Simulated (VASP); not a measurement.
Level of theory: PBEsol GGA, VASP's PBE PAW potentials (set 64) (plane waves; VASP).

A VASP calculation is set up with these files.

**POSCAR**
```
Cs2O2
1
   -2.1410706419     3.1883429674     3.7209973990
    2.1410706419    -3.1883429674     3.7209973990
    2.1410706419     3.1883429674    -3.7209973990
Cs O
2 2
Direct
  0.2545963377   0.2545963377   1.0000000000
  0.7454036623   0.7454036623   1.0000000000
  0.6170587078   0.0000000000   0.6170587078
  0.3829412922   0.0000000000   0.3829412922
```

### KPOINTS
```
Automatic mesh
0
Gamma
6 6 6
0 0 0
```

INCAR:
```
SYSTEM = Cs2O2
PREC = Accurate; ENCUT = 520; LREAL = .False.
LASPH = .True.
EDIFF = 1E-6; NELM = 100; ALGO = Normal
LMAXMIX = 4
ISMEAR = 0; SIGMA = 0.05
GGA = PS
IBRION = 2; NSW = 60; ISIF = 3
EDIFFG = -0.02
LWAVE = .False.; LCHARG = .False.
```

POTCAR, in this order: Cs_sv O (PBE.64 set). Program: vasp_std.

Task: Predict the energy per atom (σ→0), volume per atom.

Result: 
```yaml
energy per atom (σ→0): -4.164 eV/atom
volume_per_atom: 25.42 Å³/atom
```

### OSZICAR
```
...
   1 F= -.16656914E+02 E0= -.16656914E+02  d E =-.166569E+02
       N       E                     dE             d eps       ncg     rms          rms(c)
DAV:   1    -0.166571577212E+02   -0.24351E-03   -0.16364E-02  1769   0.889E-01    0.746E-02
DAV:   2    -0.166570489677E+02    0.10875E-03   -0.53932E-04  1883   0.159E-01    0.349E-02
DAV:   3    -0.166570130127E+02    0.35955E-04   -0.41286E-05  2064   0.444E-02    0.155E-02
DAV:   4    -0.166570053899E+02    0.76228E-05   -0.26503E-05  2035   0.317E-02    0.375E-03
DAV:   5    -0.166570049219E+02    0.46799E-06   -0.18454E-06  1649   0.969E-03
   2 F= -.16657005E+02 E0= -.16657005E+02  d E =-.906287E-04
```

The structure comes from a computed database's Cs2O2 entry (Immm); how it stands against other phases isn't given here. This run relaxes it. Symmetry was kept, so distortions that lower it aren't found. The start is the result of an earlier pass.
